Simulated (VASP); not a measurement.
Level of theory: r2SCAN meta-GGA, VASP's PBE PAW potentials (set 64) (plane waves; VASP).

Input for VASP

### INCAR
```
NELMIN=4
NSW=20
LMAXMIX=4   # l cut-off of mixed one-centre charges
IBRION=2   # conjugate gradients
ALGO=Normal
SYSTEM=YN
ENCUT=450
SIGMA=0.05
ISMEAR=0
NELM=100   # most electronic steps
PREC=Normal
EDIFF=1E-5   # SCF stop (eV)
METAGGA=R2SCAN
EDIFFG=-0.03   # ionic stop
LWAVE=.FALSE.
LMIXTAU=.TRUE.
LREAL=.FALSE.
LCHARG=.FALSE.
LASPH=.TRUE.   # aspherical one-centre terms
ISIF=2   # forces and stress, cell fixed
```

KPOINTS:
```
Automatic
0
Gamma
10 10 10
0 0 0
```

POSCAR:
```
YN
1
   -0.0000000000     2.4483187092     2.4483187092
    2.4483187092    -0.0000000000     2.4483187092
    2.4483187092     2.4483187092    -0.0000000000
Y N
1 1
Direct
  0.0000000000   0.0000000000   0.0000000000
  0.5000000000   0.5000000000   0.5000000000
```

POTCAR, in this order: Y_sv N (PBE.64 set). Program: vasp_std.

Output of the run:

OSZICAR:
```
       N       E                     dE             d eps       ncg     rms          rms(c)
DAV:   1     0.309009267569E+02    0.30901E+02   -0.82696E+03  1152   0.123E+03
DAV:   2    -0.384994644181E+02   -0.69400E+02   -0.63676E+02  1484   0.238E+02
DAV:   3    -0.415334364692E+02   -0.30340E+01   -0.30112E+01  1512   0.448E+01
DAV:   4    -0.416538579206E+02   -0.12042E+00   -0.12032E+00  1432   0.804E+00
DAV:   5    -0.416563123083E+02   -0.24544E-02   -0.24537E-02  1456   0.947E-01    0.324E+01
DAV:   6    -0.329757248454E+02    0.86806E+01   -0.11498E+01  1396   0.290E+01    0.307E+01
DAV:   7    -0.333713712843E+02   -0.39565E+00   -0.93182E-01  1456   0.800E+00    0.213E+01
DAV:   8    -0.331107434922E+02    0.26063E+00   -0.51489E-01  1392   0.891E+00    0.276E+00
DAV:   9    -0.333069853565E+02   -0.19624E+00   -0.48658E-01  1308   0.824E+00    0.260E+00
DAV:  10    -0.334452115675E+02   -0.13823E+00   -0.22654E-01  1312   0.453E+00    0.794E-01
DAV:  11    -0.334405651036E+02    0.46465E-02   -0.94008E-03  1500   0.793E-01    0.756E-01
DAV:  12    -0.334382822218E+02    0.22829E-02   -0.94711E-03  1344   0.707E-01    0.182E-01
DAV:  13    -0.334379472570E+02    0.33496E-03   -0.76546E-03  1304   0.704E-01    0.220E-01
DAV:  14    -0.334382233746E+02   -0.27612E-03   -0.23251E-03  1328   0.470E-01    0.158E-01
DAV:  15    -0.334380178963E+02    0.20548E-03   -0.95984E-05  1444   0.853E-02    0.154E-01
DAV:  16    -0.334387659319E+02   -0.74804E-03   -0.34731E-04  1380   0.157E-01    0.347E-02
DAV:  17    -0.334386914329E+02    0.74499E-04   -0.59056E-05  1620   0.727E-02    0.889E-03
DAV:  18    -0.334387496358E+02   -0.58203E-04   -0.28159E-06   592   0.216E-02    0.586E-03
DAV:  19    -0.334387249981E+02    0.24638E-04   -0.11825E-06   572   0.927E-03    0.307E-03
DAV:  20    -0.334387463575E+02   -0.21359E-04   -0.93682E-07   564   0.905E-03    0.763E-03
DAV:  21    -0.334387549864E+02   -0.86289E-05   -0.32109E-07   564   0.638E-03
   1 F= -.33438755E+02 E0= -.33438755E+02  d E =-.334388E+02
```

OUTCAR:
```
------------------------ aborting loop because EDIFF is reached ----------------------------------------
  FORCE on cell =-STRESS in cart. coord.  units (eV):
  Direction    XX          YY          ZZ          XY          YZ          ZX
  --------------------------------------------------------------------------------------
  Total       -0.1543568     -0.1543568     -0.1543568      0.0000000      0.0000000      0.0000000
  in kB       -8.4256311     -8.4256311     -8.4256311      0.0000000      0.0000000      0.0000000
  external PRESSURE =      -8.4256311 kB  Pullay stress =       0.0000000 kB
  volume of cell :       29.35
      direct lattice vectors                 reciprocal lattice vectors
     0.000000000  2.448318709  2.448318709    -0.204221778  0.204221778  0.204221778
     2.448318709  0.000000000  2.448318709     0.204221778 -0.204221778  0.204221778
     2.448318709  2.448318709  0.000000000     0.204221778  0.204221778 -0.204221778
 POSITION                                       TOTAL-FORCE (eV/Angst)
 -----------------------------------------------------------------------------------
      0.00000      0.00000      0.00000         0.000000      0.000000      0.000000
      2.44832      2.44832      2.44832        -0.000000     -0.000000      0.000000
 -----------------------------------------------------------------------------------
    total drift:                               -0.000000      0.000000      0.000000
  FREE ENERGIE OF THE ION-ELECTRON SYSTEM (eV)
  ---------------------------------------------------
  free  energy   TOTEN  =       -33.4387549864 eV

  energy  without entropy=      -33.4387549864  energy(sigma->0) =      -33.43875499

 reached required accuracy - stopping structural energy minimisation
```
(Selected blocks of OUTCAR.)

At this cut-off the stress carries a Pulay error, which pulls relaxed volumes low.

The compound is YN in the rock salt structure. It was relaxed first.
